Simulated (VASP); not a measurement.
VASP runs on TaS2 share one base input (PBE GGA, plane waves, VASP's PBE PAW potentials (set 64)) and change the settings named in each case.

**POSCAR**
```
TaS2
1
    3.6697350000     0.0000000000     0.0000000000
   -1.8348670000     3.1780840000     0.0000000000
    0.0000000000     0.0000000000    16.9203150000
Ta S
1 2
Direct
  0.0000000000   0.0000000000   0.5000000000
  0.3333330000   0.6666670000   0.5862960000
  0.6666670000   0.3333330000   0.4137040000
```

**KPOINTS**
```
K-points
0
gamma
  5 5 1
0 0 0
```

### INCAR
```
SYSTEM = TaS2
PREC = Accurate
ENCUT = 300
EDIFF = 1E-6
NELM = 100
ALGO = Normal
LREAL = .FALSE.
LASPH = .TRUE.
ISMEAR = 0
SIGMA = 0.05
GGA = PE
LMAXMIX = 6
LWAVE = .FALSE.
LCHARG = .FALSE.
ISIF = 2
```

POTCAR, in this order: Ta_pv S (PBE.64 set). Program: vasp_std.

```csv
change,E(σ→0) (eV/atom),−TS (eV)
base run,-7.5729,-0.0047
"GGA removed, POTCAR Ta_pv S (LDA.64 set)",-8.1764,-0.0049
"GGA_COMPAT = .FALSE., LNONCOLLINEAR = .TRUE., LSORBIT = .TRUE., MAGMOM = 0.0 0.0 0.0 0.0 0.0 0.0 0.0 0.0 0.0, program vasp_ncl",-7.7996,-0.0047
KPOINTS 7×7×1 Γ-centred mesh,-7.5508,-0.0038
"LDAU = .TRUE., LDAUJ = 0 0, LDAUL = 2 -1, LDAUTYPE = 2, LDAUU = 5.0 0",-6.2462,-0.0027
```

The −TS term comes from the smearing of a few levels at the Fermi energy. On meshes this coarse it depends on which k-points are sampled, so its small changes between rows carry no physical meaning.

Energies of different potentials or functionals have different zeros.  The cell holds a wide vacuum, so values per volume refer to the whole cell. Unless said otherwise, spin-orbit coupling is left out, though it shifts the bands of the heavy elements here.

Left out are runs that ran out of time, are held back, or changed the cell or the kind of run, fixed moments of cells without a moment, rows past the twelfth, gaps on odd meshes, pressures of charged cells and columns that move by less than the noise.

The cell is a single octahedral (1T) layer with vacuum, built from a generated structure. It is hypothetical: its in-plane lattice is stretched well past that of real TaS2, and it was not relaxed. All runs but the spin-orbit one are without spin polarisation.
